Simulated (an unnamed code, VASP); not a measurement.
## WSe2 (2H-WSe2 3 layers, 2H (AA')): VASP beside the unnamed code

One calculation is typed for both programs; each brings its own data sets. How far apart do they land? The cell is taken from a series of runs on this material, whose earlier steps may have relaxed, scaled, displaced or heated it; both programs get it as it stands.

Program: the unnamed code. Level of theory: plane waves, with VASP 6.6.1 beside it; PBE with D3(BJ). Results are calculated unless marked as measured.

**1. Set-up**

The cell holds 9 atoms: 6 Se and 3 W. Its edges and angles: a = 3.281 Å, b = 3.281 Å, c = 34.170 Å, α = 90.0°, β = 90.0°, γ = 120.0°. Vacuum lies along c.

**2. The unnamed code: single point, PBE with D3(BJ)**

The unnamed code runs on its default PAW (the set named soft_2) files.

With cell and atoms fixed, the geometry can't cause a difference; cores, projectors, grids and the points listed under the comparison can.

File input.yaml:

```yaml
crystal:
  lattice:
    - [3.281218096, 0.0, 0.0]
    - [-1.640609048, 2.8416182265, 0.0]
    - [0.0, 0.0, 34.1702538139]
  atoms:
    - { symbol: Se, position: [0.3333333333, 0.6666666667, 0.2633869812] }
    - { symbol: W, position: [0.0, 0.0, 0.3127105443] }
    - { symbol: Se, position: [0.3333333333, 0.6666666667, 0.3620140339] }
    - { symbol: Se, position: [0.0, 0.0, 0.4507280066] }
    - { symbol: W, position: [0.3333333333, 0.6666666667, 0.5] }
    - { symbol: Se, position: [0.0, 0.0, 0.5492719934] }
    - { symbol: Se, position: [0.3333333333, 0.6666666667, 0.6379859661] }
    - { symbol: W, position: [0.0, 0.0, 0.6872894557] }
    - { symbol: Se, position: [0.3333333333, 0.6666666667, 0.7366130188] }
kpoints:
  mp_grid: { grid: [18, 18, 1] }
  band_path:
    path: [[0, 0, 0], [0.5, 0, 0], [0.33333333, 0.33333333, 0], [0, 0, 0]]
    npoints: 16
hamiltonian:
  xc: pbe
  dispersion: d3bj
scf:
  occupations: { method: fermi_dirac, width: 0.02585 }
  convergence: { dr2_threshold: 1.0e-10 }
efield:
  axis: 3
  dipole_correction: true
  ramp_position: 0.97
  ramp_width: 0.06
  amplitude: 0
output:
  dos: { projected: true, e_range: [-6, 5] }
  write_potential: true
  write_density: true
  volumetric_format: npy
  elf: true
```

Started as:

```console
dft run input.yaml --threads 4 --pin off --max-ram 16384MiB --backend cpu --events-out ev --progress --plain --runs-dir out
```

Numbers of over 12 decimals in the logs are rounded to 6 here.

Output:

```text
Engine: dft, aarch64-unknown-linux-gnu
Pseudopotentials: kind: paw
Pseudopotential: Se, paw, valence charge 16, recommended cutoff 420 eV (normal), Se.paw
Pseudopotential: W, paw, valence charge 14, recommended cutoff 420 eV (normal), W.paw
Functional definition: PBE
  parameter kappa = 0.804
  parameter beta = 0.066725
  exchange = pbe_x(kappa = kappa, mu = beta*pi^2/3)
  correlation = pbe_c(beta = beta)
Crystal: 9 atoms, lattice volume = 318.602 Å³
Basis set: ecut = 420 eV, 6343 PW (Γ)
Bands: 83, of which v1, the nominal top of the filled ones, is band 69 counted from 1 (68 counted from 0)
Symmetry: 6 space group operations
k-points: 37 of 324 (time reversal used)
Non-local potential: Se, projectors of the file, l = 0: 2, l = 1: 2, l = 2: 3, l = 3: 1
Non-local potential: W, projectors of the file, l = 0: 3, l = 1: 2, l = 2: 2, l = 3: 1
PAW form: soft (Blöchl's): semilocal exchange-correlation on the pseudo side does not see the compensation charge
PAW one-centre angular grid: Se, 590 points (default); XC on 64 Gauss nodes
PAW one-centre angular grid: W, 590 points (default); XC on 64 Gauss nodes
Initial density: superposition of atomic densities (neutral atoms: chi_scale 0, normalization atom), corrected by the library's trained network
Initial wavefunctions: pseudopotential atomic-orbital guess
Functional: x = pbe(κ = 0.804, μ = 0.219515), c = pbe(β = 0.066725)
SCF iter   1: F=—  HF=-63977.646679 eV  |F-HF|=—  |Δ(HF+E_count)|=         —  Δρ=3.51e-3  dr2=7.54e-2  ethr=1.77e-3  p=0.000 e·Å  D=2.69e-14 V/Å  ΔV_dip=-0.00 eV  dr2_dipole=8.36e-9  V_vac-E_F(+/−)=4.15/4.15 eV  ⟨swp⟩=7.9  Hψ=12146  notcnv=0  defer=13
efield: sawtooth ramp at fractional position 0.9700 (set: `efield.ramp_position`, or a place that a band, a saddle search or an elastic batch's reference lends), width 0.0600; the density the first Hamiltonian is built on has a dipole p = 0.000 e·Å; the dipole correction subtracts the counter field D = 2.69e-14 V/Å, which shifts the + side's vacuum level by -0.00 eV against the − side's; the planar-averaged density in the ramp window peaks in size at 1.1e-5 e/Å³
preconditioner: auto → Resta (q_TF=auto, 2.373 Å⁻¹)  ε∞=4.1  [insulator: Δε(μ)=1.063 eV  Ē_g=8.713 eV  σ=0.026 eV  W_gap=1.00  n_scr=78 (ndim 8)  ℏωp=15.3 eV  f_vac=0.439  D(μ)=0.00/eV (n_scr^D=0)  ε∞_Penn≈4.1  vacuum switching on, ρ_ref=5.5e-3 e/Å³]
SCF iter   2: F=—  HF=-63977.653697 eV  |F-HF|=—  |Δ(HF+E_count)|=   7.02e-3  Δρ=2.12e-3  dr2=3.28e-2  ethr=5.46e-5  p=0.000 e·Å  D=1.38e-5 V/Å  ΔV_dip=-0.00 eV  dr2_dipole=3.17e-8  V_vac-E_F(+/−)=4.41/4.41 eV  ⟨swp⟩=2.9  Hψ=4930  notcnv=0  defer=202
SCF iter   3: F=—  HF=-63977.653882 eV  |F-HF|=—  |Δ(HF+E_count)|=   1.85e-4  Δρ=1.44e-3  dr2=2.41e-3  ethr=2.38e-5  p=-0.000 e·Å  D=-1.49e-6 V/Å  ΔV_dip=0.00 eV  dr2_dipole=6.78e-10  V_vac-E_F(+/−)=4.30/4.30 eV  ⟨swp⟩=2.0  Hψ=3702  notcnv=0  defer=202
SCF iter   4: F=—  HF=-63977.657559 eV  |F-HF|=—  |Δ(HF+E_count)|=   3.68e-3  Δρ=2.08e-4  dr2=8.59e-5  ethr=1.74e-6  p=0.000 e·Å  D=4.58e-6 V/Å  ΔV_dip=-0.00 eV  dr2_dipole=5.72e-9  V_vac-E_F(+/−)=4.31/4.31 eV  ⟨swp⟩=2.6  Hψ=4575  notcnv=0  defer=202
SCF iter   5: F=—  HF=-63977.657631 eV  |F-HF|=—  |Δ(HF+E_count)|=   7.22e-5  Δρ=4.46e-5  dr2=6.98e-6  ethr=6.22e-8  p=-0.000 e·Å  D=-5.12e-6 V/Å  ΔV_dip=0.00 eV  dr2_dipole=4.09e-9  V_vac-E_F(+/−)=4.31/4.31 eV  ⟨swp⟩=2.6  Hψ=5262  notcnv=0  defer=202
SCF iter   6: F=—  HF=-63977.657529 eV  |F-HF|=—  |Δ(HF+E_count)|=   1.02e-4  Δρ=2.75e-5  dr2=6.62e-6  ethr=5.05e-9  p=0.000 e·Å  D=1.19e-5 V/Å  ΔV_dip=-0.00 eV  dr2_dipole=2.57e-8  V_vac-E_F(+/−)=4.30/4.30 eV  ⟨swp⟩=2.9  Hψ=5716  notcnv=0  defer=202
SCF iter   7: F=—  HF=-63977.657529 eV  |F-HF|=—  |Δ(HF+E_count)|=   5.04e-7  Δρ=7.59e-6  dr2=3.48e-7  ethr=4.80e-9  p=-0.000 e·Å  D=-3.09e-6 V/Å  ΔV_dip=0.00 eV  dr2_dipole=1.81e-9  V_vac-E_F(+/−)=4.30/4.30 eV  ⟨swp⟩=2.0  Hψ=3517  notcnv=0  defer=202
SCF iter   8: F=—  HF=-63977.657529 eV  |F-HF|=—  |Δ(HF+E_count)|=   2.05e-7  Δρ=2.80e-6  dr2=6.30e-8  ethr=2.52e-10  p=0.000 e·Å  D=9.28e-6 V/Å  ΔV_dip=-0.00 eV  dr2_dipole=1.60e-8  V_vac-E_F(+/−)=4.30/4.30 eV  ⟨swp⟩=2.0  Hψ=3797  notcnv=0  defer=202
SCF iter   9: F=—  HF=-63977.657529 eV  |F-HF|=—  |Δ(HF+E_count)|=   5.15e-8  Δρ=2.15e-6  dr2=1.21e-7  ethr=4.56e-11  p=-0.000 e·Å  D=-1.96e-5 V/Å  ΔV_dip=0.00 eV  dr2_dipole=6.99e-8  V_vac-E_F(+/−)=4.30/4.30 eV  ⟨swp⟩=2.3  Hψ=3831  notcnv=0  defer=202  recentre
SCF iter  10: F=—  HF=-63977.657529 eV  |F-HF|=—  |Δ(HF+E_count)|=   1.03e-8  Δρ=7.22e-7  dr2=1.91e-9  ethr=4.56e-11  p=0.000 e·Å  D=1.02e-6 V/Å  ΔV_dip=-0.00 eV  dr2_dipole=3.00e-10  V_vac-E_F(+/−)=4.30/4.30 eV  ⟨swp⟩=2.0  Hψ=3525  notcnv=0  defer=202
SCF iter  11: F=—  HF=-63977.657529 eV  |F-HF|=—  |Δ(HF+E_count)|=   2.74e-9  Δρ=2.23e-7  dr2=3.47e-10  ethr=1.39e-12  p=-0.000 e·Å  D=-4.81e-7 V/Å  ΔV_dip=0.00 eV  dr2_dipole=3.91e-11  V_vac-E_F(+/−)=4.30/4.30 eV  ⟨swp⟩=3.0  Hψ=4274  notcnv=0  defer=202
SCF iter  12: F=—  HF=-63977.657529 eV  |F-HF|=—  |Δ(HF+E_count)|=  1.67e-10  Δρ=1.26e-7  dr2=1.81e-10  ethr=1.00e-12  p=0.000 e·Å  D=1.28e-7 V/Å  ΔV_dip=-0.00 eV  dr2_dipole=2.97e-12  V_vac-E_F(+/−)=4.30/4.30 eV  ⟨swp⟩=11.2  Hψ=11490  notcnv=0
SCF iter  13: F=-63977.657529 eV  HF=-63977.657529 eV  |F-HF|=1.46e-11  |Δ(HF+E_count)|=  7.28e-12  Δρ=3.81e-8  dr2=2.11e-11  ethr=1.00e-12  p=-0.000 e·Å  D=-1.80e-8 V/Å  ΔV_dip=0.00 eV  dr2_dipole=3.63e-14  V_vac-E_F(+/−)=4.30/4.30 eV  ⟨swp⟩=2.0  Hψ=5773  notcnv=0
SCF 1 converged in 13 iterations: F = -63977.657529 eV  dr2 = 2.11e-11
  greatest PAW one-centre occupation: 1.000 electrons in one spin orbital (limit 2), on the Se atom at site 3 (counted from 0), in its partial waves of l = 2
NSCF: frozen V_eff on 49 k-points
efield: sawtooth ramp at fractional position 0.9700 (kept from the solve that this one continues, or follows in the run), width 0.0600; the density the first Hamiltonian is built on has a dipole p = -0.000 e·Å; the dipole correction subtracts the counter field D = -1.80e-8 V/Å, which shifts the + side's vacuum level by +0.00 eV against the − side's; the planar-averaged density in the ramp window peaks in size at 9.5e-6 e/Å³
WARN: The output density's exchange-correlation potential varies sharply where the density is thin. Do not read a vacuum level from v_tot or v_xc, or from such a field of the output density. On a cell that repeats whose density bears no net charge and no dipole along the vacuum's axis use v_es (v_loc + v_h of the components); under efield.dipole_correction with no amplitude use v_es + v_field, which holds any externa [...]
SCF converged after 13 iterations
Free energy (F): -63977.657529 eV
Harris-Foulkes:  -63977.657529 eV  (|F-HF|=1.46e-11)
Internal energy: -63977.657529 eV  (E = F + TS)
E sigma→0 (E₀):  -63977.657529 eV
Fermi energy:    5.843003 eV
Dipole field:    D = 0.000000 V/Å  (p = 0.000000 e·Å, saw-weighted, corrected)
Work function:   Φ+ = 4.3013 eV   Φ− = 4.3013 eV
Levels:          The Fermi level and band energies are counted from a zero that moves with the ramp; work functions are not
--- Per-component energies (eV) ---
  E_band       = -3569.379860
  E_kinetic    = 2068.808332
  E_local      = -229701.353739  (includes V_loc(G=0)·N_el)
  E_nonlocal   = -3569.619144
  E_hartree    = 114003.561655
  E_xc         = -1429.664831
  E_vxc        = -1310.449684  (∫ρ·V_xc dr)
  E_paw        = -37156.677681  (= ΣΔE_a)
  E_vpaw       = 936.116256  (= ΣTr[D̂ρ^β])
  E_aug_tail   = -0.003745  (compensation charges beyond the density's cutoff)
  E_efield     = 0.000000  (sawtooth field / dipole correction)
  E_vefield    = 0.000000  (∫n·V_field dr)
  E_ewald      = 91811.137112
  E_disp       = -3.845488  (pairwise vdW)
  E_smearing   = -0.000000  (= −TS)
  E_closure    = -0.000000  (closes the sum)
  Σ components = -63977.657529   (vs F -63977.657529, Δ=0.00e0)
--- Band table (eV; the first three rows and the last of 37) ---
  k-point 0: bands = [... 65 lower, 3.9357, 4.4074, 5.0435, 5.3188, 8.0243, 8.0243, 8.0412, 8.0412, ... 10 higher]
  k-point 1: bands = [... 65 lower, 4.0519, 4.4179, 5.0155, 5.2499, 7.9360, 7.9473, 7.9618, 7.9975, ... 10 higher]
  k-point 2: bands = [... 65 lower, 4.1265, 4.4202, 4.8844, 5.0325, 7.5328, 7.6064, 7.6996, 7.7275, ... 10 higher]
  k-point 36: bands = [... 65 lower, 2.7711, 4.9554, 5.0630, 5.1652, 6.7610, 6.7732, 6.7733, 7.3412, ... 10 higher]
```

Run time: 70 s. Hardware: 4 threads of Arm Neoverse V1, shared host; peak memory 1.5 GiB.

In the SCF lines HF is the Harris–Foulkes energy and dr2 the Hartree energy of the density residual, in eV; the loop may stop once dr2 is under the threshold and the program's other checks hold. Hψ counts applications of the Hamiltonian.

**3. VASP: single point, PBE with D3(BJ)**

The same cell, functional, mesh and smearing now go to VASP, with its own data sets.

Lines of VASP's logs that name or quote its potential files are left out.

File INCAR:

```
SYSTEM = WSe2
PREC = Accurate
ENCUT = 520
EDIFF = 1E-06
NELM = 120
ISMEAR = -1
SIGMA = 0.02585
LREAL = .FALSE.
ALGO = Normal
GGA = PE
IVDW = 12
NBANDS = 36
LASPH = .TRUE.
LORBIT = 11
LWAVE = .FALSE.
LCHARG = .FALSE.
ISIF = 2
LDIPOL = .TRUE.
IDIPOL = 3
DIPOL = 0.5 0.5 0.5
LVHAR = .TRUE.
GGA_COMPAT = .FALSE.
EFERMI = MIDGAP
NELMDL = -8
KPAR = 2
```

File POSCAR:

```
WSe2
1.0
    3.2812180960      0.0000000000      0.0000000000
   -1.6406090480      2.8416182265      0.0000000000
    0.0000000000      0.0000000000     34.1702538139
Se W
6 3
Direct
    0.3333333333      0.6666666667      0.2633869812
    0.3333333333      0.6666666667      0.3620140339
    0.0000000000      0.0000000000      0.4507280066
    0.0000000000      0.0000000000      0.5492719934
    0.3333333333      0.6666666667      0.6379859661
    0.3333333333      0.6666666667      0.7366130188
    0.0000000000      0.0000000000      0.3127105443
    0.3333333333      0.6666666667      0.5000000000
    0.0000000000      0.0000000000      0.6872894557
```

File KPOINTS:

```
Automatic mesh
0
Gamma
18 18 1
0 0 0
```

The projector-augmented-wave data sets are Se and W (PBE family, release 64).

Started as:

```console
mpirun -np 2 vasp_std
```

Output:

```text
[banner, memory and clock lines left out]
running    2 mpi-ranks, on    1 nodes
 distrk:  each k-point on    1 cores,    2 groups
 distr:  one band on    1 cores,    1 groups

 POSCAR found type information on POSCAR SeW
 POSCAR found :  2 types and       9 ions
 LDA part: xc-table for (Slater+PW92), standard interpolation
 POSCAR, INCAR and KPOINTS ok, starting setup
 FFT: planning ... GRIDC
 FFT: planning ... GRID_SOFT
 FFT: planning ... GRID
 WAVECAR not read
 entering main loop
       N       E                     dE             d eps       ncg     rms          rms(c)
DAV:   1     0.360907163086E+03    0.36091E+03   -0.21085E+04  2672   0.122E+03
DAV:   2    -0.274321882098E+02   -0.38834E+03   -0.37531E+03  3784   0.246E+02
DAV:   3    -0.665454120134E+02   -0.39113E+02   -0.38610E+02  3172   0.816E+01
DAV:   4    -0.678853478335E+02   -0.13399E+01   -0.13305E+01  3752   0.159E+01
DAV:   5    -0.679230579063E+02   -0.37710E-01   -0.37626E-01  3812   0.252E+00
DAV:   6    -0.679241755574E+02   -0.11177E-02   -0.11166E-02  3980   0.427E-01
DAV:   7    -0.679242076185E+02   -0.32061E-04   -0.32043E-04  3952   0.612E-02
DAV:   8    -0.679242082940E+02   -0.67550E-06   -0.67513E-06  3252   0.726E-03    0.380E+01
DAV:   9    -0.655539919421E+02    0.23702E+01   -0.12001E+01  3768   0.137E+01    0.148E+01
DAV:  10    -0.652073329224E+02    0.34666E+00   -0.69970E+00  3672   0.112E+01    0.954E+00
DAV:  11    -0.648776686092E+02    0.32966E+00   -0.10072E+00  3688   0.509E+00    0.926E-01
DAV:  12    -0.648738143201E+02    0.38543E-02   -0.12502E-01  3700   0.149E+00    0.449E-01
DAV:  13    -0.648715366536E+02    0.22777E-02   -0.14391E-02  3700   0.576E-01    0.338E-01
DAV:  14    -0.648711475307E+02    0.38912E-03   -0.17275E-03  3428   0.182E-01    0.172E-01
[...]
DAV:  22    -0.648713929541E+02   -0.14406E-04   -0.33956E-07  1976   0.256E-03    0.325E-03
DAV:  23    -0.648714032356E+02   -0.10282E-04   -0.57101E-07  2196   0.174E-03    0.104E-03
DAV:  24    -0.648714058464E+02   -0.26107E-05   -0.70445E-08  1820   0.135E-03    0.146E-03
DAV:  25    -0.648714088062E+02   -0.29598E-05   -0.16163E-07  1984   0.945E-04    0.254E-04
DAV:  26    -0.648714098349E+02   -0.10288E-05   -0.56264E-08  1816   0.585E-04    0.512E-04
DAV:  27    -0.648714109436E+02   -0.11087E-05   -0.17422E-08  1640   0.347E-04    0.403E-04
DAV:  28    -0.648714122835E+02   -0.13400E-05   -0.35162E-08  1768   0.467E-04    0.193E-04
DAV:  29    -0.648714126320E+02   -0.34843E-06   -0.10185E-08  1596   0.275E-04
   1 F= -.68716276E+02 E0= -.68716276E+02  d E =-.253107E-10
```

[end of part 1 of 2]

[Lines on the potential files, build, host, timing and source positions are cut from VASP's logs without a mark.]

[Logs are printed without paths, hosts, clocks, repeated set-up lines and the standing remarks that a program may print on its own settings, such as how far it seeks lower states.]

[Hosts, paths, dates, database ids (printed as entryN), source tags and the programs' standing remarks are cut or masked in the printed files.]

[VASP runs that did not converge can be left out without a line of their own.]
